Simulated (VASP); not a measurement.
All values below come from LDA (Ceperley-Alder, Perdew-Zunger), VASP's LDA PAW potentials (set 64) (plane waves; VASP 6.6.1).

Input for VASP

**KPOINTS**
```
Automatic mesh
0
Gamma
6 6 6
0 0 0
```

### POSCAR
```
Mg2Ge
1
    0.0000000000     3.1341785091     3.1341785091
    3.1341785091     0.0000000000     3.1341785091
    3.1341785091     3.1341785091     0.0000000000
Mg Ge
2 1
Direct
  0.2500000000   0.2500000000   0.2500000000
  0.7500000000   0.7500000000   0.7500000000
  0.0000000000   0.0000000000   0.0000000000
```

### INCAR
```
SYSTEM = Mg2Ge
PREC = Accurate; ENCUT = 500; LREAL = .FALSE.
LASPH = .TRUE.
EDIFF = 1E-6; NELM = 100; ALGO = Normal
LMAXMIX = 4
ISMEAR = 0; SIGMA = 0.05
IBRION = 2; NSW = 40; ISIF = 3
EDIFFG = -0.02; PSTRESS = 50
LWAVE = .FALSE.; LCHARG = .FALSE.
```

POTCAR, in this order: Mg Ge_d (LDA.64 set). Program: vasp_std.

The resulting files:

**OSZICAR**
```
       N       E                     dE             d eps       ncg     rms          rms(c)
DAV:   1     0.780389216206E+02    0.78039E+02   -0.90574E+03   441   0.228E+03
DAV:   2    -0.284897570657E+00   -0.78324E+02   -0.75911E+02   431   0.429E+02
DAV:   3    -0.101849028880E+02   -0.99000E+01   -0.97925E+01   536   0.101E+02
DAV:   4    -0.104522142044E+02   -0.26731E+00   -0.26726E+00   456   0.176E+01
DAV:   5    -0.104578609595E+02   -0.56468E-02   -0.56464E-02   547   0.279E+00    0.349E+00
DAV:   6    -0.997591210963E+01    0.48195E+00   -0.66323E-01   516   0.452E+00    0.179E+00
DAV:   7    -0.987212861318E+01    0.10378E+00   -0.30422E-01   506   0.375E+00    0.536E-01
DAV:   8    -0.986909949944E+01    0.30291E-02   -0.17097E-02   516   0.224E+00    0.116E-01
DAV:   9    -0.986873860520E+01    0.36089E-03   -0.15431E-03   521   0.751E-01    0.279E-02
DAV:  10    -0.986872258908E+01    0.16016E-04   -0.12288E-04   511   0.782E-02    0.773E-03
DAV:  11    -0.986872278532E+01   -0.19624E-06   -0.82023E-06   461   0.304E-02
   1 F= -.79471333E+01 E0= -.79469396E+01  d E =-.794713E+01
       N       E                     dE             d eps       ncg     rms          rms(c)
DAV:   1    -0.112189723301E+02   -0.13502E+01   -0.17417E+01   511   0.708E+01    0.700E+00
DAV:   2    -0.100887831799E+02    0.11302E+01   -0.21446E+00   491   0.296E+01    0.330E+00
DAV:   3    -0.980604183583E+01    0.28274E+00   -0.25591E-01   506   0.805E+00    0.115E+00
DAV:   4    -0.976874323428E+01    0.37299E-01   -0.22806E-02   476   0.222E+00    0.404E-01
DAV:   5    -0.976842467601E+01    0.31856E-03   -0.54458E-04   481   0.355E-01    0.137E-01
DAV:   6    -0.976836734183E+01    0.57334E-04   -0.91016E-05   431   0.119E-01    0.343E-02
DAV:   7    -0.976836587181E+01    0.14700E-05   -0.98543E-06   481   0.169E-02    0.942E-03
DAV:   8    -0.976836480732E+01    0.10645E-05   -0.33859E-06   351   0.343E-02    0.107E-03
DAV:   9    -0.976836481349E+01   -0.61677E-08   -0.43048E-08   228   0.223E-03
   2 F= -.80145242E+01 E0= -.80141332E+01  d E =-.673908E-01
       N       E                     dE             d eps       ncg     rms          rms(c)
DAV:   1    -0.985421777049E+01   -0.85853E-01   -0.69190E-01   516   0.164E+01    0.125E+00
DAV:   2    -0.981493184827E+01    0.39286E-01   -0.66558E-02   496   0.463E+00    0.629E-01
DAV:   3    -0.980462819049E+01    0.10304E-01   -0.12130E-02   506   0.178E+00    0.197E-01
DAV:   4    -0.980340606350E+01    0.12221E-02   -0.85936E-04   496   0.455E-01    0.731E-02
DAV:   5    -0.980336427879E+01    0.41785E-04   -0.34269E-05   481   0.716E-02    0.242E-02
DAV:   6    -0.980336406736E+01    0.21143E-06   -0.34032E-06   371   0.347E-02
   3 F= -.80189681E+01 E0= -.80185825E+01  d E =-.718348E-01
```

**OUTCAR**
```
------------------------ aborting loop because EDIFF is reached ----------------------------------------
  FORCE on cell =-STRESS in cart. coord.  units (eV):
  Direction    XX          YY          ZZ          XY          YZ          ZX
  --------------------------------------------------------------------------------------
  Total        1.8290852      1.8290852      1.8290852      0.0000000     -0.0000000      0.0000000
  in kB       51.2522235     51.2522235     51.2522235      0.0000000     -0.0000000      0.0000000
  external PRESSURE =       1.2522235 kB  Pullay stress =      50.0000000 kB
  volume of cell :       57.18
      direct lattice vectors                 reciprocal lattice vectors
     0.000000000  3.057740331  3.057740331    -0.163519444  0.163519444  0.163519444
     3.057740331  0.000000000  3.057740331     0.163519444 -0.163519444  0.163519444
     3.057740331  3.057740331 -0.000000000     0.163519444  0.163519444 -0.163519444
  FREE ENERGIE OF THE ION-ELECTRON SYSTEM (eV)
  ---------------------------------------------------
  free  energy   TOTEN  =        -9.8033640674 eV

  energy  without entropy=       -9.8025927097  energy(sigma->0) =       -9.80297839
  enthalpy is  TOTEN    =        -8.0189681439 eV   P V=        1.7843959234

 reached required accuracy - stopping structural energy minimisation
```
(Selected blocks of OUTCAR.)

**CONTCAR**
```
Mg2Ge
   1.00000000000000
     0.0000000000000000    3.0577403313539380    3.0577403313539380
     3.0577403313539380    0.0000000000000000    3.0577403313539380
     3.0577403313539380    3.0577403313539380   -0.0000000000000000
  Mg              Ge
     2     1
Direct
     0.2500000000000000    0.2500000000000000    0.2500000000000000
     0.7500000000000000    0.7500000000000000    0.7500000000000000
     0.0000000000000000    0.0000000000000000    0.0000000000000000
```

Energy and stress use the plane-wave basis of the starting cell.

The compound is Mg2Ge in the antifluorite structure. This run relaxes it under an external pressure of 5 GPa. Symmetry was kept, so distortions that lower it aren't found.
